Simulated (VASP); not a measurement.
OSZICAR of a VASP run on Ni3Si (L1_2):

File OSZICAR:
```
       N       E                     dE             d eps       ncg     rms          rms(c)
DAV:   1     0.199760828075E+03    0.19976E+03   -0.15316E+04  1478   0.215E+03
DAV:   2    -0.188703804326E+02   -0.21863E+03   -0.21064E+03  1470   0.377E+02
DAV:   3    -0.302218878884E+02   -0.11352E+02   -0.10954E+02  1590   0.114E+02
DAV:   4    -0.304713800346E+02   -0.24949E+00   -0.24889E+00  1745   0.153E+01
DAV:   5    -0.304794650822E+02   -0.80850E-02   -0.80844E-02  1784   0.259E+00    0.234E+01
DAV:   6    -0.292802296297E+02    0.11992E+01   -0.57423E+01  1679   0.127E+02    0.154E+01
DAV:   7    -0.262403283760E+02    0.30399E+01   -0.15778E+01  1623   0.682E+01    0.519E+00
DAV:   8    -0.261498851120E+02    0.90443E-01   -0.64866E-01  1651   0.734E+00    0.156E+00
DAV:   9    -0.261314073646E+02    0.18478E-01   -0.32197E-02  2035   0.256E+00    0.593E-01
DAV:  10    -0.261288470775E+02    0.25603E-02   -0.37832E-03  1907   0.512E-01    0.214E-01
DAV:  11    -0.261285488840E+02    0.29819E-03   -0.60044E-04  2294   0.310E-01    0.545E-02
DAV:  12    -0.261285394114E+02    0.94726E-05   -0.86749E-05  1681   0.119E-01    0.153E-02
DAV:  13    -0.261285391974E+02    0.21394E-06   -0.58407E-06  1627   0.191E-02
   1 F= -.21303075E+02 E0= -.21303253E+02  d E =-.213031E+02
```

Question: Which electronic solver shows in the log?

Answer: It is blocked Davidson (ALGO = Normal, or the opening steps of other solvers). The INCAR had ALGO = Normal.

Question: How was spin treated?

Answer: Without spin polarisation: there is no mag entry.

Question: Can the final energy be trusted as converged?

Answer: Self-consistency was reached. It stopped with EDIFF = 1E-6, NELM = 100, NSW = 40 and EDIFFG = -0.02 after 1 ionic step (PBEsol GGA, plane waves, VASP's PBE PAW potentials (set 64)).

The compound is Ni3Si in the L1_2 structure. This run relaxes it under an external pressure of 20 GPa (PSTRESS = 200), so F and E0 in the last line include the pressure–volume term and are enthalpies, while the E column above holds the energy without it. The run is not spin-polarised, so no magnetic state was tried.
